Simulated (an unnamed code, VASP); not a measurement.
## P (blue phosphorene, 2 layers, AB stacking) in two plane-wave programs

Wanted: the spread between two codes on one cell, functional and k mesh. The structure shown is the start of the unnamed-code relaxation below; VASP solves that cell, so the two are compared at the walk's first step.

Main program and level: unnamed code; plane waves, with VASP 6.6.1 beside it; PBE with D3(BJ).

### 1. The structure

The cell holds 4 atoms: 4 P. Cell: a = 3.280 Å, b = 3.280 Å, c = 27.780 Å, α = 90.0°, β = 90.0°, γ = 120.0°. Vacuum lies along c.

As a file:

```cif
data_structure
_symmetry_space_group_name_H-M 'P 1'
_symmetry_Int_Tables_number 1
_cell_length_a 3.2800
_cell_length_b 3.2800
_cell_length_c 27.7800
_cell_angle_alpha 90.000
_cell_angle_beta 90.000
_cell_angle_gamma 120.000
_cell_volume 258.83
loop_
_atom_site_label
_atom_site_type_symbol
_atom_site_fract_x
_atom_site_fract_y
_atom_site_fract_z
_atom_site_occupancy
P1 P 0.66667 0.33333 0.39597 1
P2 P 0.33333 0.66667 0.44060 1
P3 P 0.00000 0.00000 0.55940 1
P4 P 0.66667 0.33333 0.60403 1
```

### 2. The unnamed code: relaxation, PBE with D3(BJ)

The unnamed code runs on its default PAW (the set named soft_2) files.

The two programs are compared at the cell with which this relaxation starts, whose forces are those of its first step.

input.yaml

```yaml
crystal:
  lattice:
    - [3.28, 0.0, 0.0]
    - [-1.64, 2.8405633244, 0.0]
    - [0.0, 0.0, 27.78]
  atoms:
    - { symbol: P, position: [0.6666666667, 0.3333333333, 0.3959683225] }
    - { symbol: P, position: [0.3333333333, 0.6666666667, 0.4406047516] }
    - { symbol: P, position: [0.0, 0.0, 0.5593952484] }
    - { symbol: P, position: [0.6666666667, 0.3333333333, 0.6040316775] }
kpoints:
  mp_grid: { grid: [12, 12, 1] }
hamiltonian:
  xc: pbe
  dispersion: d3bj
scf:
  occupations: { method: fermi_dirac, width: 0.05 }
  convergence: { dr2_threshold: 1.0e-08 }
efield:
  axis: 3
  dipole_correction: true
  ramp_position: 0.97
  ramp_width: 0.04
relax:
  f_tol: 0.01
  cell: { fix: [c, alpha, beta] }
output:
  write_potential: true
  write_density: true
  volumetric_format: npy
```

The run is started by

```console
$ dft run input.yaml --threads 4 --pin off --max-ram 8192MiB --backend cpu --events-out ev --progress --plain --runs-dir out
```

Numbers of over 12 decimals in the logs are rounded to 6 here.

Output:

```text
Warning: relax.cell: scf.convergence.dr2_threshold = 1e-8 eV is looser than the 4e-10 eV advised for a relaxation that steers and ends on the stress (1e-10 eV for each atom of the cell: 4). What an SCF threshold leaves in a stress goes as its square root, and in the free energy as the threshold itself, and one threshold admits the most on a small cell: [figures from the program's tests cut] Set scf.convergence.dr2_threshold to 4e-10 eV or tighter. The threshold is an SCF's pass mark: one that does not reach it within its budget of iterations ends unconverged, or closes short of it on a stop that the run arms, and scf.convergence.dr2_threshold's page says what that costs each kind of run
Engine: dft, x86_64-unknown-linux-gnu
Pseudopotentials: kind: paw
Pseudopotential: P, paw, valence charge 5, recommended cutoff 420 eV (normal), P.paw
Functional definition: PBE
  parameter kappa = 0.804
  parameter beta = 0.066725
  exchange = pbe_x(kappa = kappa, mu = beta*pi^2/3)
  correlation = pbe_c(beta = beta)
Crystal: 4 atoms, lattice volume = 258.828 Å³
Basis set: ecut = 420 eV, 5169 PW (Γ), exchange–correlation on 48×48×384 points (8 copies of the dense FFT grid, shifted against one another)
Bands: 14, of which v1, the nominal top of the filled ones, is band 10 counted from 1 (9 counted from 0)
Symmetry: 6 space group operations
k-points: 19 of 144 (time reversal used)
Non-local potential: P, projectors of the file, l = 0: 2, l = 1: 2, l = 2: 2
PAW form: soft (Blöchl's): semilocal exchange-correlation on the pseudo side does not see the compensation charge
PAW one-centre angular grid: P, 110 points (default); XC on 64 Gauss nodes
Initial density: superposition of atomic densities (neutral atoms: chi_scale 0, normalization atom), corrected by the library's trained network
Initial wavefunctions: pseudopotential atomic-orbital guess
Functional: x = pbe(κ = 0.804, μ = 0.219515), c = pbe(β = 0.066725)
SCF iter   1: F=—  HF=-3023.641641 eV  |F-HF|=—  |Δ(HF+E_count)|=         —  Δρ=1.29e-3  dr2=2.50e-2  ethr=1.77e-3  p=0.000 e·Å  D=3.46e-7 V/Å  ΔV_dip=-0.00 eV  dr2_dipole=2.57e-9  V_vac-E_F(+/−)=4.81/4.81 eV  ⟨swp⟩=9.8  Hψ=2370  notcnv=0
efield: sawtooth ramp at fractional position 0.9700 (set: `efield.ramp_position`, or a place that a band, a saddle search or an elastic batch's reference lends), width 0.0400; the density the first Hamiltonian is built on has a dipole p = 0.000 e·Å; the dipole correction subtracts the counter field D = 3.46e-7 V/Å, which shifts the + side's vacuum level by -0.00 eV against the − side's; the planar-averaged density in the ramp window peaks in size at 2.1e-6 e/Å³
preconditioner: auto → none  [insulator: Δε(μ)=1.126 eV  Ē_g=8.757 eV  σ=0.050 eV  W_gap=1.00  n_scr=14 (ndim 8)  ℏωp=10.3 eV  f_vac=0.640  D(μ)=0.00/eV (n_scr^D=0)  ε∞_Penn≈2.4]
SCF iter   2: F=—  HF=-3023.656838 eV  |F-HF|=—  |Δ(HF+E_count)|=   1.52e-2  Δρ=2.50e-3  dr2=1.34e-1  ethr=1.25e-4  p=0.000 e·Å  D=3.03e-5 V/Å  ΔV_dip=-0.00 eV  dr2_dipole=6.71e-8  V_vac-E_F(+/−)=5.17/5.17 eV  ⟨swp⟩=4.3  Hψ=782  notcnv=0
SCF iter   3: F=—  HF=-3023.639343 eV  |F-HF|=—  |Δ(HF+E_count)|=   1.75e-2  Δρ=5.44e-4  dr2=2.19e-3  ethr=1.25e-4  p=-0.000 e·Å  D=-1.75e-5 V/Å  ΔV_dip=0.00 eV  dr2_dipole=8.80e-9  V_vac-E_F(+/−)=4.96/4.96 eV  ⟨swp⟩=3.0  Hψ=500  notcnv=0
SCF iter   4: F=—  HF=-3023.639282 eV  |F-HF|=—  |Δ(HF+E_count)|=   6.05e-5  Δρ=1.47e-4  dr2=4.63e-5  ethr=1.09e-5  p=0.000 e·Å  D=4.51e-5 V/Å  ΔV_dip=-0.00 eV  dr2_dipole=8.87e-8  V_vac-E_F(+/−)=4.99/4.99 eV  ⟨swp⟩=2.4  Hψ=414  notcnv=0
SCF iter   5: F=—  HF=-3023.639311 eV  |F-HF|=—  |Δ(HF+E_count)|=   2.83e-5  Δρ=6.16e-5  dr2=8.00e-6  ethr=2.32e-7  p=-0.000 e·Å  D=-1.38e-4 V/Å  ΔV_dip=0.00 eV  dr2_dipole=9.48e-7  V_vac-E_F(+/−)=5.00/4.99 eV  ⟨swp⟩=2.1  Hψ=460  notcnv=0
SCF iter   6: F=—  HF=-3023.639337 eV  |F-HF|=—  |Δ(HF+E_count)|=   2.65e-5  Δρ=5.82e-5  dr2=8.77e-5  ethr=4.00e-8  p=0.001 e·Å  D=7.66e-4 V/Å  ΔV_dip=-0.02 eV  dr2_dipole=2.86e-5  V_vac-E_F(+/−)=4.98/5.01 eV  ⟨swp⟩=3.0  Hψ=524  notcnv=0  recentre
SCF iter   7: F=—  HF=-3023.639324 eV  |F-HF|=—  |Δ(HF+E_count)|=   1.30e-5  Δρ=1.01e-5  dr2=5.39e-7  ethr=4.00e-8  p=-0.000 e·Å  D=-3.53e-5 V/Å  ΔV_dip=0.00 eV  dr2_dipole=6.20e-8  V_vac-E_F(+/−)=5.00/4.99 eV  ⟨swp⟩=2.6  Hψ=410  notcnv=0
SCF iter   8: F=—  HF=-3023.639324 eV  |F-HF|=—  |Δ(HF+E_count)|=   1.25e-7  Δρ=4.46e-6  dr2=7.98e-8  ethr=2.70e-9  p=0.000 e·Å  D=2.43e-6 V/Å  ΔV_dip=-0.00 eV  dr2_dipole=6.62e-11  V_vac-E_F(+/−)=4.99/4.99 eV  ⟨swp⟩=2.5  Hψ=500  notcnv=0
[...]
SCF iter   6: F=—  HF=-3023.644274 eV  |F-HF|=—  |Δ(HF+E_count)|=   1.87e-7  Δρ=7.19e-6  dr2=1.34e-6  ethr=8.20e-10  p=-0.000 e·Å  D=-9.60e-5 V/Å  ΔV_dip=0.00 eV  dr2_dipole=4.35e-7  V_vac-E_F(+/−)=5.01/5.00 eV  ⟨swp⟩=3.3  Hψ=533  notcnv=0
SCF iter   7: F=-3023.644273 eV  HF=-3023.644273 eV  |F-HF|=2.62e-9  |Δ(HF+E_count)|=   2.07e-7  Δρ=8.21e-7  dr2=3.64e-9  ethr=5.00e-11  p=0.000 e·Å  D=2.76e-6 V/Å  ΔV_dip=-0.00 eV  dr2_dipole=3.40e-10  V_vac-E_F(+/−)=5.01/5.01 eV  ⟨swp⟩=9.8  Hψ=2221  notcnv=0
SCF 4 converged in 7 iterations: F = -3023.644273 eV  dr2 = 3.64e-9
relax step   4: F+E_penalty+E_count = -3023.64427343 eV  Δ(F+E_penalty+E_count) = -5.752e-5 eV  max|allowed force component| = 1.134e-3 eV/Å  Δτ_max = 0.0110 Å  P = -0.005 GPa  Ω = 255.265 Å³  energy of the carried Pulay correction = +1.377e-4 eV  fix = [c, alpha, beta]  reactions: c +0.001 GPa  (7 SCF iters, accepted)
Initial wavefunctions: pseudopotential atomic-orbital guess (no wavefunctions were taken with the density)
iter 1 solved again at ethr=1.25e-6 eV; its pass at ethr=3.10e-3 eV (dr2=2.51e-4 eV) is discarded
SCF iter   1: F=—  HF=-3023.644148 eV  |F-HF|=—  |Δ(HF+E_count)|=         —  Δρ=5.65e-6  dr2=1.04e-8  ethr=1.25e-6  p=0.000 e·Å  D=2.76e-6 V/Å  ΔV_dip=-0.00 eV  dr2_dipole=3.67e-10  V_vac-E_F(+/−)=5.01/5.01 eV  ⟨swp⟩=3.6  Hψ=3325  notcnv=0
efield: sawtooth ramp at fractional position 0.9700 (set: `efield.ramp_position`, or a place that a band, a saddle search or an elastic batch's reference lends), width 0.0400; the density the first Hamiltonian is built on has a dipole p = 0.000 e·Å; the dipole correction subtracts the counter field D = 2.76e-6 V/Å, which shifts the + side's vacuum level by -0.00 eV against the − side's; the planar-averaged density in the ramp window peaks in size at 5.7e-8 e/Å³
eigensolver tolerance schedule: the retry pair's looser diagonalisation over-reported the residual by 24016.25 of it (diagonalisation noise at an unbounded share of the residual, at the tolerance the schedule requests for it); recorded, not acted on — ethr = c·dr2/N_el stays at c = 1.0e-1
preconditioner: auto → none  [insulator: Δε(μ)=1.208 eV  Ē_g=8.813 eV  σ=0.050 eV  W_gap=1.00  n_scr=14 (ndim 8)  ℏωp=10.4 eV  f_vac=0.634  D(μ)=0.00/eV (n_scr^D=0)  ε∞_Penn≈2.4]
SCF iter   2: F=—  HF=-3023.644151 eV  |F-HF|=—  |Δ(HF+E_count)|=   3.15e-6  Δρ=2.95e-6  dr2=2.00e-8  ethr=5.22e-11  p=-0.000 e·Å  D=-8.64e-6 V/Å  ΔV_dip=0.00 eV  dr2_dipole=3.54e-9  V_vac-E_F(+/−)=5.01/5.01 eV  ⟨swp⟩=4.2  Hψ=806  notcnv=0
SCF iter   3: F=—  HF=-3023.644151 eV  |F-HF|=—  |Δ(HF+E_count)|=   1.05e-8  Δρ=2.26e-6  dr2=2.53e-8  ethr=5.22e-11  p=0.000 e·Å  D=1.10e-5 V/Å  ΔV_dip=-0.00 eV  dr2_dipole=5.67e-9  V_vac-E_F(+/−)=5.01/5.01 eV  ⟨swp⟩=2.2  Hψ=367  notcnv=0
SCF iter   4: F=-3023.644151 eV  HF=-3023.644151 eV  |F-HF|=4.55e-10  |Δ(HF+E_count)|=   6.77e-9  Δρ=5.24e-7  dr2=1.14e-9  ethr=5.00e-11  p=-0.000 e·Å  D=-1.10e-6 V/Å  ΔV_dip=0.00 eV  dr2_dipole=5.91e-11  V_vac-E_F(+/−)=5.01/5.01 eV  ⟨swp⟩=10.1  Hψ=2243  notcnv=0
SCF 5 converged in 4 iterations: F = -3023.644151 eV  dr2 = 1.14e-9
relax step   5: F+E_penalty+E_count = -3023.64415115 eV  Δ(F+E_penalty+E_count) = +1.223e-4 eV  max|allowed force component| = 1.177e-3 eV/Å  Δτ_max = 0.0000 Å  P = -0.006 GPa  Ω = 255.265 Å³  fix = [c, alpha, beta]  reactions: c +0.001 GPa  stress off target by 9.60e-3 GPa on what of the cell is left free  SCF on the basis re-selected at this cell (its energy is not comparable with the rows above)  (4 SCF iters)
basis re-selected at this cell: Δ(F+E_penalty+E_count) = +1.223e-4 eV, ΔP = -0.001 GPa vs the last step (what re-selecting the basis moved, of the pressure what is left beyond the Pulay correction that the steps carried, after the strain that the cell walked since its last selection, with what the two solves' SCF thresholds leave and, on support functions, any second-order correction that the steps lacked; it is no m [...]
WARN: The input density's exchange-correlation potential varies sharply where the density is thin. Do not read a vacuum level from v_tot or v_xc, or from such a field of the output density. On a cell that repeats whose density bears no net charge and no dipole along the vacuum's axis use v_es (v_loc + v_h of the components); under efield.dipole_correction with no amplitude use v_es + v_field, which holds any external [...]
SCF converged after 4 iterations
Free energy (F): -3023.644151 eV
Harris-Foulkes:  -3023.644151 eV  (|F-HF|=4.55e-10)
Internal energy: -3023.644150 eV  (E = F + TS)
E sigma→0 (E₀):  -3023.644150 eV
Entropy (-TS):   -0.000002 eV (-0.000 meV/atom)
Fermi energy:    -1.291810 eV
Dipole field:    D = 0.000008 V/Å  (p = 0.000011 e·Å, saw-weighted, corrected)
Work function:   Φ+ = 5.0055 eV   Φ− = 5.0057 eV
Levels:          The Fermi level and band energies are counted from a zero that moves with the ramp; work functions are not
--- Per-component energies (eV) ---
  E_band       = -154.202944
  E_kinetic    = 278.830478
  E_local      = -9193.259814  (includes V_loc(G=0)·N_el)
  E_nonlocal   = 136.135499
  E_hartree    = 4447.555516
  E_xc         = -244.345259
  E_vxc        = -240.838244  (∫ρ·V_xc dr)
  E_paw        = -2277.388276  (= ΣΔE_a)
  E_vpaw       = -30.180197  (= ΣTr[D̂ρ^β])
  E_aug_tail   = 0.000013  (compensation charges beyond the density's cutoff)
  E_efield     = 0.000000  (sawtooth field / dipole correction)
  E_vefield    = -0.000045  (∫n·V_field dr)
  E_ewald      = 3829.889480
  E_disp       = -1.061787  (pairwise vdW)
  E_smearing   = -0.000002  (= −TS)
  E_closure    = -0.000000  (closes the sum)
  Σ components = -3023.644151   (vs F -3023.644151, Δ=0.00e0)
--- Forces (eV/Å), atoms counted from 1 ---
  atom   1  P      0.00000000     0.00000000    -0.00117774
  atom   2  P     -0.00000000    -0.00000000     0.00109325
  atom   3  P      0.00000000     0.00000000    -0.00109292
  atom   4  P     -0.00000000    -0.00000000     0.00117527
  max |Σ_I F_I| component: 2.15e-6 eV/Å
--- Stress (GPa, compression-positive) ---
       -0.009601      -0.000000       0.000000
       -0.000000      -0.009601       0.000000
        0.000000       0.000000       0.000546
  P = ⅓ Tr σ = -0.0062 GPa (-0.062 kbar)
--- Band table (eV; the first three rows and the last of 19) ---
  k-point 0: bands = [... 6 lower, -2.5390, -2.5352, -2.5352, -2.0600, 1.4478, 1.4478, 1.4559, 1.5395]
  k-point 1: bands = [... 6 lower, -3.3910, -2.8043, -2.7810, -2.0081, 1.1428, 1.2376, 1.7690, 1.8721]
  k-point 2: bands = [... 6 lower, -3.3598, -3.3243, -3.2892, -1.9290, 0.4885, 0.5421, 2.3967, 2.5377]
  k-point 18: bands = [... 6 lower, -4.3214, -4.2919, -4.2919, -4.1272, -0.3429, -0.3429, 2.3635, 3.0536]
--- Relaxed structure (4 steps of the walk, 4 accepted, 1 SCFs on fresh bases) ---
  F+E_penalty+E_count = -3023.64415115 eV   max|allowed force component| = 1.177e-3 eV/Å   (the final SCF, on the basis selected at the relaxed cell)
  cell:  # Å, volume = 255.2647 Å³
    - [3.257346, 0, 0]
    - [-1.628673, 2.820945, 0]
    - [0, 0, 27.78]
  atoms:
    - { symbol: P, position: [0.666667, 0.333333, 0.395301] }
    - { symbol: P, position: [0.333333, 0.666667, 0.440040] }
    - { symbol: P, position: [-2.312964634743451e-17, -1.850371707600893e-17, 0.559960] }
    - { symbol: P, position: [0.666667, 0.333333, 0.604699] }
```

Elapsed: 5.9 s, on 4 threads of Intel Xeon Platinum 8488C (Sapphire Rapids), shared host; peak memory 0.58 GiB.

In the SCF lines HF is the Harris–Foulkes energy and dr2 the Hartree energy of the density residual, in eV; the loop may stop once dr2 is under the threshold and the program's other checks hold. Hψ counts applications of the Hamiltonian.

[end of part 1 of 2]

[Lines on the potential files, build, host, timing and source positions are cut from VASP's logs without a mark.]

[Logs are printed without paths, hosts, clocks, repeated set-up lines and the standing remarks that a program may print on its own settings, such as how far it seeks lower states.]

[Hosts, paths, dates, database ids (printed as entryN), source tags and the programs' standing remarks are cut or masked in the printed files.]

[VASP runs that did not converge can be left out without a line of their own.]
